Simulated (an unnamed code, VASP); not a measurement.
# Sr4Zr3TiO12: VASP beside the unnamed code, part 2 of 3

Aim: how closely do two programs agree when they are given the same cell, functional and k mesh? Of the first pair: The structure shown is frame 67 of the unnamed code's trajectory.

VASP 6.6.1 and the unnamed code.

So far: The structure; the unnamed code: dynamics, LDA.

### 3. VASP: single point, LDA, pair 1

Level of this step: LDA, no spin polarisation; plane waves and PAW (Sr_sv, Ti_sv, O, Zr_sv) (VASP).

The same cell, functional (in two slightly different forms) and mesh now go to VASP, with its own data sets.

Lines of VASP's logs that name or quote its potential files are left out.

File INCAR:

```
SYSTEM = Sr4Zr3TiO12
PREC = Accurate
ENCUT = 520
EDIFF = 1E-06
NELM = 120
ISMEAR = 0
SIGMA = 0.01
LREAL = Auto
ALGO = Normal
GGA = PW92
NBANDS = 376
LASPH = .TRUE.
LORBIT = 11
LWAVE = .FALSE.
LCHARG = .FALSE.
ISIF = 2
GGA_COMPAT = .FALSE.
EFERMI = MIDGAP
NCORE = 2
```

File POSCAR:

```
Sr4Zr3TiO12
1.0
    8.2000000000      0.0000000000      0.0000000000
    0.0000000000      8.2000000000      0.0000000000
    0.0000000000      0.0000000000     16.0748700000
Sr Ti O Zr
16 4 48 12
Direct
    0.0182439024      0.0092804878      0.0101587136
    0.0119390244      0.0192804878      0.2312989156
    0.9918658537      0.0046463415      0.4797550462
    0.9839024390      0.0194024390      0.7593716154
    0.0076219512      0.5116463415      0.0076784447
    0.0004634146      0.4933780488      0.2366799856
    0.0188780488      0.5267317073      0.4960662201
    0.0029878049      0.4947195122      0.7357384539
    0.4731585366      0.9714878049      0.9997094844
    0.5151463415      0.9887804878      0.2353860404
    0.5105365854      0.9966829268      0.4990522474
    0.4862439024      0.9964146341      0.7535488623
    0.4909512195      0.5014878049      0.0020609809
    0.5076829268      0.4994756098      0.2410221669
    0.5073658537      0.4820853659      0.4916804926
    0.4862195122      0.4992073171      0.7440682257
    0.2712682927      0.2312926829      0.1179107514
    0.2724634146      0.7279268293      0.1228128128
    0.7599146341      0.2701097561      0.1188252222
    0.7568902439      0.7884024390      0.1171704655
    0.2089634146      0.2710243902      0.9971713613
    0.9903170732      0.2169268293      0.1263587202
    0.2331219512      0.0035853659      0.1052263564
    0.2496341463      0.2147682927      0.2282755630
    0.9927317073      0.3253780488      0.3477913041
    0.1816341463      0.0109634146      0.3558660194
    0.2033902439      0.2758292683      0.4834067087
    0.0211585366      0.2382560976      0.6441358468
    0.3043658537      0.0011829268      0.5845459403
    0.2795121951      0.2444878049      0.7413745803
    0.9926951220      0.2120853659      0.8602433488
    0.2269634146      0.9820243902      0.8507813749
    0.2499024390      0.7410000000      0.0038277137
    0.9877926829      0.7710853659      0.1196650424
    0.2178902439      0.4939024390      0.1138858355
    0.2493170732      0.7758414634      0.2341543042
    0.9889878049      0.7041341463      0.3507275642
    0.2939146341      0.5170609756      0.3438783642
    0.1982926829      0.7481585366      0.4920537460
    0.0079756098      0.7368902439      0.6253549795
    0.2580243902      0.4982804878      0.5951898833
    0.2726951220      0.7698414634      0.7440433422
    0.9871341463      0.6739512195      0.8791424130
    0.2570731707      0.4935609756      0.8350425229
    0.7975000000      0.2411341463      0.9973020000
    0.4972560976      0.2469268293      0.0976741958
    0.7155000000      0.0161219512      0.1182777839
    0.7177804878      0.2546463415      0.2332771587
    0.4971341463      0.2292439024      0.3753187429
    0.7509512195      0.0141951220      0.3455331210
    0.7695853659      0.2293536585      0.4868468610
    0.5057804878      0.2923048780      0.6224124985
    0.7646097561      0.0052926829      0.6032770405
    0.7452073171      0.2403536585      0.7415238817
    0.4809512195      0.1758414634      0.8929341264
    0.7304268293      0.9882195122      0.8416988753
    0.7279878049      0.7453658537      0.9983950103
    0.4941219512      0.7240487805      0.1065825105
    0.7250853659      0.4862682927      0.1048593239
    0.7180365854      0.7356585366      0.2288043387
    0.4954268293      0.8281829268      0.3866283211
    0.6675853659      0.5089634146      0.3583419337
    0.7955000000      0.7745487805      0.4838172875
    0.5048658537      0.6966585366      0.6002039208
    0.8188902439      0.4992317073      0.5965833627
    0.7696951220      0.7474024390      0.7390604092
    0.4949146341      0.7242682927      0.8849340617
    0.6841951220      0.4824878049      0.8485854007
    0.2588658537      0.2490975610      0.3646374745
    0.2586341463      0.2571707317      0.6120049493
    0.2523658537      0.2596585366      0.8714533928
    0.2353902439      0.7459024390      0.3669640874
    0.2496585366      0.7600121951      0.6200174558
    0.2415243902      0.7455365854      0.8729339646
    0.7616829268      0.2591463415      0.3608551733
    0.7573658537      0.2509390244      0.6174357864
    0.7414512195      0.2481829268      0.8722621085
    0.7390853659      0.7497926829      0.3631444609
    0.7515121951      0.7475731707      0.6150096393
    0.7393536585      0.7529146341      0.8722932129
```

File KPOINTS:

```
Automatic mesh
0
Gamma
1 1 1
0 0 0
```

PAW data sets: Sr_sv, Ti_sv, O and Zr_sv (LDA family, release 64).

Started as:

```
> mpirun -np 8 vasp_gam
```

Numbers of over 12 decimals in the logs are rounded to 6 here.

The program printed:

```text
[banner, memory and clock lines left out]
running    8 mpi-ranks, on    1 nodes
[...]
|                                                                             |
|               ----> ADVICE to this user running VASP <----                  |
|                                                                             |
|     You enforced a specific xc type in the INCAR file but a different       |
|     [... a line on the potential file left out ...]
|     I HOPE YOU KNOW WHAT YOU ARE DOING!                                     |
|                                                                             |

 LDA part: xc-table for (Slater(with rela. corr.)+PW92), standard interpolation
 POSCAR, INCAR and KPOINTS ok, starting setup
[...]
entering main loop
       N       E                     dE             d eps       ncg     rms          rms(c)
DAV:   1     0.917444018304E+04    0.91744E+04   -0.38504E+05   752   0.186E+03
DAV:   2     0.373460418604E+03   -0.88010E+04   -0.84017E+04   912   0.535E+02
DAV:   3    -0.753012925136E+03   -0.11265E+04   -0.11129E+04   880   0.198E+02
DAV:   4    -0.840906798484E+03   -0.87894E+02   -0.87710E+02  1160   0.509E+01
[...]
DAV:  17    -0.711260797704E+03    0.79713E-06   -0.24240E-04   960   0.339E-02    0.208E-02
DAV:  18    -0.711260797592E+03    0.11206E-06   -0.30068E-05  1056   0.138E-02    0.107E-02
DAV:  19    -0.711260797836E+03   -0.24472E-06   -0.64626E-06   808   0.557E-03
   1 F= -.71126080E+03 E0= -.71126080E+03  d E =0.000000E+00
```

Parts of OUTCAR (step 3):

```text
  FREE ENERGIE OF THE ION-ELECTRON SYSTEM (eV)
  ---------------------------------------------------
  free  energy   TOTEN  =      -711.2607978364 eV

  energy  without entropy=     -711.2607978364  energy(sigma->0) =     -711.26079784
```

The run ends at a pressure of -3.88 GPa, with forces up to 2.6 eV/Å.

### 4. Differences

Known differences besides the potentials themselves: fixed occupations in the unnamed code, narrow Gaussian smearing in VASP; the cutoff is 420 eV in the unnamed code and 520 eV in VASP (PREC = Accurate, projectors in real space); VASP's log shows a relativistic correction to its local exchange, the unnamed code's none. Total energies have different zeros and are not compared.

Forces on 10 of the 80 atoms, those with the largest forces and the largest differences (eV/Å; atoms numbered as in POSCAR):

```tsv
atom	unnamed code x, y, z	VASP x, y, z
Sr11	1.833, 0.396, -1.271	1.927, 0.439, -1.297
Ti17	0.207, 0.414, -1.496	0.157, 0.492, -1.602
O24	0.714, 1.004, 1.306	0.714, 1.005, 1.445
O29	-1.323, 0.060, 1.758	-1.418, 0.067, 1.830
O39	0.498, 0.528, -1.853	0.535, 0.571, -1.831
O47	0.123, -2.672, -0.118	0.127, -2.594, -0.132
O59	0.763, -0.048, 0.493	0.758, 0.093, 0.485
O61	-0.858, -1.252, -1.144	-0.876, -1.293, -1.190
Zr71	-1.283, -1.439, -0.546	-1.310, -1.459, -0.541
Zr80	0.647, -1.590, -0.855	0.673, -1.628, -0.865
```

The forces differ by 37 meV/Å r.m.s., which is 5.0 % of the r.m.s. force of 0.739 eV/Å (both taken over all components).

### 5. The unnamed code: dynamics, LDA

One frame of this run of dynamics is then solved in both programs, so the motion causes no difference.

The structure compared here is frame 134 of the unnamed code's trajectory.

This is the run of step 2 again, met here at its other cell.

### 6. VASP: single point, LDA, pair 2

The same cell, functional (in two slightly different forms) and mesh now go to VASP, with its own data sets.

INCAR is that of step 3.

File POSCAR:

```
Sr4Zr3TiO12
1.0
    8.2000000000      0.0000000000      0.0000000000
    0.0000000000      8.2000000000      0.0000000000
    0.0000000000      0.0000000000     16.0748700000
Sr Ti O Zr
16 4 48 12
Direct
    0.0120365854      0.0340365854      0.0081742496
    0.0279024390      0.9968902439      0.2306146177
    0.9869756098      0.0056341463      0.4842029827
    0.9678170732      0.0125121951      0.7526717168
    0.9937804878      0.5157560976      0.0167111771
    0.0168780488      0.5181341463      0.2284186435
    0.0129268293      0.5248048780      0.4888686503
    0.9987439024      0.4986219512      0.7336482348
    0.4978658537      0.9591463415      0.0038277137
    0.5178780488      0.0031707317      0.2463161444
    0.5571341463      0.0042926829      0.4932294942
    0.4892317073      0.0017560976      0.7650388463
    0.5049390244      0.5028780488      0.0005990717
    0.5106341463      0.4983780488      0.2303968866
    0.5037560976      0.4831707317      0.4926820559
    0.4838414634      0.5000731707      0.7308052880
    0.2842439024      0.2524634146      0.1111859692
    0.2540609756      0.7501341463      0.1175063935
    0.7593658537      0.2531585366      0.1176867993
    0.7557926829      0.7587682927      0.1196463797
    0.2106707317      0.2901341463      0.0026333028
    0.9878414634      0.2477073171      0.1334443140
    0.2293780488      0.0118902439      0.1020350398
    0.2836219512      0.2513902439      0.2339054686
    0.9953536585      0.3177317073      0.3539686480
    0.1715000000      0.0121219512      0.3591568703
    0.1917317073      0.2403658537      0.4919915371
    0.0000121951      0.2486219512      0.6544749662
    0.3247682927      0.9962560976      0.6113890812
    0.2840975610      0.2475609756      0.7499407460
    0.9757195122      0.2604756098      0.8567098832
    0.1732804878      0.9904146341      0.8672605128
    0.1928658537      0.7259878049      0.0067079858
    0.9877560976      0.7558048780      0.1358642403
    0.2264024390      0.5213170732      0.1317708946
    0.2532317073      0.8140000000      0.2351869720
    0.9964756098      0.7301829268      0.3322577414
    0.2481219512      0.5251097561      0.3632066698
    0.2081829268      0.7690000000      0.4902559088
    0.9995853659      0.7464024390      0.6402975576
    0.2447682927      0.4963658537      0.6216597708
    0.2915853659      0.7665121951      0.7502766741
    0.9832439024      0.6758048780      0.8657363948
    0.2501097561      0.4979878049      0.8463769847
    0.7599512195      0.2256585366      0.0019241213
    0.4977804878      0.2917439024      0.0990116872
    0.6932195122      0.0013658537      0.1213384618
    0.6982317073      0.2526707317      0.2363378366
    0.4775975610      0.2176463415      0.3902862045
    0.7892439024      0.0110365854      0.3442889429
    0.7756707317      0.2178292683      0.4903118968
    0.5014512195      0.2579146341      0.5938523920
    0.7613292683      0.0031219512      0.6141138311
    0.7044878049      0.2457804878      0.7455239140
    0.4673048780      0.1845121951      0.8938983643
    0.7578536585      0.9812195122      0.8577736554
    0.7572926829      0.7499024390      0.0011695273
    0.4795731707      0.7294268293      0.0998452865
    0.7448536585      0.5159878049      0.1109744589
    0.6973536585      0.7264756098      0.2298681109
    0.5089756098      0.8147682927      0.3611973223
    0.6899146341      0.4984146341      0.3683015788
    0.7694024390      0.7750609756      0.4845015854
    0.4998048780      0.7093414634      0.5937030906
    0.8001585366      0.5070243902      0.5934231505
    0.6978292683      0.6936219512      0.7419406813
    0.4743048780      0.7540975610      0.8977490953
    0.6682926829      0.4797682927      0.8924924432
    0.2387926829      0.2459756098      0.3630511475
    0.2482195122      0.2374268293      0.6199863514
    0.2358414634      0.2428536585      0.8698297405
    0.2560365854      0.7700975610      0.3542050418
    0.2652073171      0.7661219512      0.6129007575
    0.2323048780      0.7378414634      0.8674035933
    0.7574756098      0.2545853659      0.3592377419
    0.7590731707      0.2542073171      0.6164155604
    0.7323902439      0.2411463415      0.8748126734
    0.7570975610      0.7410121951      0.3581304234
    0.7573536585      0.7430000000      0.6204591390
    0.7440731707      0.7195609756      0.8715529270
```

KPOINTS is that of step 3.

Started as:

```
> mpirun -np 8 vasp_gam
```

The program printed:

```text
[banner, memory and clock lines left out]
running    8 mpi-ranks, on    1 nodes
[...]
[... a notice as in an earlier step ...]

 LDA part: xc-table for (Slater(with rela. corr.)+PW92), standard interpolation
 POSCAR, INCAR and KPOINTS ok, starting setup
[...]
entering main loop
       N       E                     dE             d eps       ncg     rms          rms(c)
DAV:   1     0.913162721773E+04    0.91316E+04   -0.38517E+05   752   0.186E+03
DAV:   2     0.394818202745E+03   -0.87368E+04   -0.83671E+04   896   0.535E+02
DAV:   3    -0.751692209080E+03   -0.11465E+04   -0.11328E+04   864   0.199E+02
DAV:   4    -0.843060917401E+03   -0.91369E+02   -0.91146E+02  1168   0.518E+01
[...]
DAV:  17    -0.712409394060E+03   -0.15944E-05   -0.23816E-04   928   0.341E-02    0.221E-02
DAV:  18    -0.712409392778E+03    0.12822E-05   -0.36258E-05   992   0.152E-02    0.111E-02
DAV:  19    -0.712409392997E+03   -0.21920E-06   -0.80868E-06   832   0.647E-03
   1 F= -.71240939E+03 E0= -.71240939E+03  d E =0.000000E+00
```

OUTCAR, selected parts (step 6):

```text
  FREE ENERGIE OF THE ION-ELECTRON SYSTEM (eV)
  ---------------------------------------------------
  free  energy   TOTEN  =      -712.4093929970 eV

  energy  without entropy=     -712.4093929970  energy(sigma->0) =     -712.40939300
```

The run ends at a pressure of -3.90 GPa, with forces up to 2.9 eV/Å.

### 7. Side by side

Forces on 10 of the 80 atoms, those with the largest forces and the largest differences (eV/Å; atoms numbered as in POSCAR):

```tsv
atom	unnamed code x, y, z	VASP x, y, z
Ti17	-0.741, -0.527, 0.915	-0.860, -0.548, 0.979
Ti18	1.067, -0.928, -1.031	1.029, -0.857, -0.964
O22	-2.029, 0.170, -0.405	-1.947, 0.178, -0.395
O30	0.383, -0.961, -1.689	0.378, -0.955, -1.723
O36	0.961, -0.577, -1.358	0.987, -0.592, -1.384
O42	0.065, 0.324, -2.097	0.060, 0.316, -2.148
O46	-0.942, -0.724, 0.655	-0.792, -0.742, 0.666
O68	0.905, 0.104, -1.641	0.958, 0.104, -1.716
Zr72	0.631, -0.789, 2.665	0.643, -0.781, 2.725
Zr73	-1.385, -0.910, 0.433	-1.430, -0.948, 0.464
```

The forces differ by 31 meV/Å r.m.s., which is 4.5 % of the r.m.s. force of 0.691 eV/Å (both taken over all components).

### 8. The unnamed code: dynamics, LDA

One frame of this run of dynamics is then solved in both programs, so the motion causes no difference.

The structure compared here is frame 200 of the unnamed code's trajectory.

This is the run of step 2 again, met here at its other cell.

(Part 2 of 3 ends here.)

[Lines on the potential files, build, host, timing and source positions are cut from VASP's logs without a mark.]

[Logs are printed without paths, hosts, clocks, repeated set-up lines and the standing remarks that a program may print on its own settings, such as how far it seeks lower states.]

[Hosts, paths, dates, database ids (printed as entryN), source tags and the programs' standing remarks are cut or masked in the printed files.]

[VASP runs that did not converge can be left out without a line of their own.]
